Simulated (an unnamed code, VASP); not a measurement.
# Cross-check of SnSeS (1T-SnSSe bilayer, like faces together) between VASP and the unnamed code, part 2 of 2

One calculation is typed for both programs; each brings its own data sets. How far apart do they land? The structure shown is the end of the unnamed-code relaxation below.

VASP 6.6.1 and the unnamed code.

So far: The structure; the unnamed code: relaxation, PBE with D3(BJ); VASP: single point, PBE with D3(BJ).

### Step 3. VASP: single point, PBE with D3(BJ) (continued)

Level of this step: PBE with D3(BJ); plane waves and PAW (Se, Sn_d, S) (VASP).

Numbers of over 12 decimals in the logs are rounded to 6 here.

Parts of OUTCAR (step 3):

```text
ion  position               nearest neighbor table
   1  0.667  0.333  0.401-   3 2.70   3 2.70   3 2.70
   2  0.000  0.000  0.599-   4 2.70   4 2.70   4 2.70
   3  0.000  0.000  0.437-   5 2.61   5 2.61   5 2.61   1 2.70   1 2.70   1 2.70
   4  0.333  0.667  0.563-   6 2.61   6 2.61   6 2.61   2 2.70   2 2.70   2 2.70
   5  0.333  0.667  0.469-   3 2.61   3 2.61   3 2.61
   6  0.667  0.333  0.531-   4 2.61   4 2.61   4 2.61

  LATTYP: Found a hexagonal cell.
 ALAT       =     3.7492781679
 C/A-ratio  =    12.0545182343

 Subroutine GETGRP returns: Found  6 space group operations
 (whereof  6 operations were pure point group operations)

The static configuration has the point symmetry C_3v.

 Found     19 irreducible k-points:

   k-points           NKPTS =     19   k-points in BZ     NKDIM =     19   number of bands    NBANDS=     32

   dimension x,y,z NGX =    24 NGY =   24 NGZ =  300
   dimension x,y,z NGXF=    48 NGYF=   48 NGZF=  600

   ENCUT  =  400.0 eV  29.40 Ry    5.42 a.u.   6.11  6.11 73.70*2*pi/ulx,y,z

   NELECT =      52.0000    total number of electrons

 k-points in reciprocal lattice and weights: Automatic mesh
   0.00000000  0.00000000  0.00000000       0.007
   0.08333333  0.00000000  0.00000000       0.042
   0.16666667  0.00000000  0.00000000       0.042
   0.25000000  0.00000000  0.00000000       0.042
   0.33333333  0.00000000  0.00000000       0.042
   0.41666667  0.00000000  0.00000000       0.042
   0.50000000  0.00000000  0.00000000       0.021
   0.08333333  0.08333333  0.00000000       0.042
   0.16666667  0.08333333  0.00000000       0.083
[...]
0.33333333  0.25000000  0.00000000       0.083
   0.33333333  0.33333333  0.00000000       0.014

 dipolmoment           0.000000      0.000000     -0.002452 electrons x Angstroem

 average (electrostatic) potential at core
       1 -60.5359       2 -60.5717       3-109.9785       4-110.0211       5 -94.0223
       6 -94.0614

 E-fermi :  -2.7673

 k-point     1 :       0.0000    0.0000    0.0000
  band No.  band energies     occupation
    ...
     22      -3.9230      2.00000
     23      -3.2550      1.99988
     24      -3.2550      1.99988
     25      -3.2106      1.99972
     26      -3.2106      1.99972
     27      -1.7089      0.00000
     28      -1.0217      0.00000
     29       0.0070      0.00000
     30       0.1243      0.00000
     31       1.5312      0.00000
    ...

 k-point     2 :       0.0833    0.0000    0.0000
  band No.  band energies     occupation
    ...
     22      -3.9063      2.00000
     23      -3.6850      2.00000
     24      -3.6279      2.00000
     25      -3.2746      1.99992
     26      -3.2229      1.99978
     27      -1.2995      0.00000
     28      -0.8730      0.00000
     29       0.4415      0.00000
     30       0.5498      0.00000
     31       1.4351      0.00000
    ...

 k-point     3 :       0.1667    0.0000    0.0000
  band No.  band energies     occupation
    ...
     22      -4.5683      2.00000
     23      -4.4320      2.00000
     24      -3.7234      2.00000
     25      -3.3612      1.99999
     26      -3.2782      1.99993
     27      -0.9626      0.00000
     28      -0.8561      0.00000
     29       0.7828      0.00000
     30       0.9675      0.00000
     31       1.8858      0.00000
    ...

 Edisp (eV)   -1.73660

  Total      -0.04782    -0.04782    -0.00896     0.00000     0.00000     0.00000
  in kB      -0.13925    -0.13925    -0.02610     0.00000     0.00000     0.00000
  external pressure =       -0.10 kB  Pullay stress =        0.00 kB

  energy-cutoff  :      400.00
  volume of cell :      550.20
      direct lattice vectors                 reciprocal lattice vectors
     3.749278168  0.000000000  0.000000000     0.266718007  0.153989713  0.000000000
    -1.874639084  3.246970139  0.000000000     0.000000000  0.307979426  0.000000000
     0.000000000  0.000000000 45.195742040     0.000000000  0.000000000  0.022125978

 POSITION                                       TOTAL-FORCE (eV/Angst)
 -----------------------------------------------------------------------------------
      1.87464      1.08232     18.12008         0.000000      0.000000     -0.012077
      0.00000      0.00000     27.07488        -0.000000      0.000000      0.012143
      0.00000      0.00000     19.73922        -0.000000      0.000000      0.011639
      0.00000      2.16465     25.45750         0.000000     -0.000000     -0.011273
      0.00000      2.16465     21.19806         0.000000      0.000000     -0.000820
      1.87464      1.08232     23.99748        -0.000000     -0.000000      0.000388
 -----------------------------------------------------------------------------------
    total drift:                               -0.000001      0.000001      0.000036

  FREE ENERGIE OF THE ION-ELECTRON SYSTEM (eV)
  ---------------------------------------------------
  free  energy   TOTEN  =       -26.6629886409 eV

  energy  without entropy=      -26.6629649245  energy(sigma->0) =      -26.66297678

 vacuum level on the upper side and lower side of the slab         2.747         2.784

 total charge
# of ion       s       p       d       tot
------------------------------------------
    1        1.483   2.321   0.027   3.832
    2        1.483   2.323   0.027   3.833
    3        1.042   1.013  10.113  12.169
    4        1.041   1.013  10.114  12.168
    5        1.367   2.315   0.000   3.683
    6        1.367   2.315   0.000   3.682
--------------------------------------------------
tot          7.784  11.301  20.281  39.366

[... 3 further parts left out ...]
```

### Step 4. Differences

Known differences besides the potentials themselves: the unnamed code cuts the interaction across the vacuum, VASP repeats the sheet with a dipole correction (LDIPOL); the data sets hold 72 valence electrons in the unnamed code (on its default PAW (the set named soft_2) files) and 52 in VASP; the cutoff is 420 eV in the unnamed code and 400 eV in VASP. Total energies have different zeros and are not compared.

Both answers:

| quantity | unnamed code | VASP | difference |
| --- | --- | --- | --- |
| gap on the k mesh (eV) | 0.827 | 0.823 | +0.004 |

The largest component of a force difference here is 12 meV/Å. A gap on the mesh is an upper bound, since the band edges may lie between its points. Where the cell holds vacuum, a pressure given here is an average over it and none of the material.

### Step 5. Summary of results

```json
{"difference in gap on the k mesh (single point, PBE with D3(BJ))": "0.0041 eV"}
```

**Reading.** The difference in gap on the k mesh is 0.0041 eV (single point, PBE with D3(BJ)), within the 0.08 eV picked in this series as the mark of a large difference. The data sets hold unlike numbers of valence electrons (72 in the unnamed code and 52 in VASP), so part of the differences may come from the potentials. Such differences can come from data sets, numerical settings and the points named under the comparisons, not from the functional's error against experiment.

Run times and hardware (SnSeS, 6 atoms, k-mesh 12×12×1), on shared hosts:

| program | run | level | cutoff | hardware | wall time |
| --- | --- | --- | --- | --- | --- |
| VASP | SCF | PBE+D3(BJ) | 400 eV | 2 MPI ranks of Intel Xeon Platinum 8259CL at 2.50GHz (Skylake/Cascade Lake) | not given |
| unnamed code | cell relaxation | PBE-D3(BJ) | 420 eV | 4 threads of Intel Xeon Platinum 8559C (Emerald Rapids) | 81 s |

[Lines on the potential files, build, host, timing and source positions are cut from VASP's logs without a mark.]

[Logs are printed without paths, hosts, clocks, repeated set-up lines and the standing remarks that a program may print on its own settings, such as how far it seeks lower states.]

[Hosts, paths, dates, database ids (printed as entryN), source tags and the programs' standing remarks are cut or masked in the printed files.]

[VASP runs that did not converge can be left out without a line of their own.]
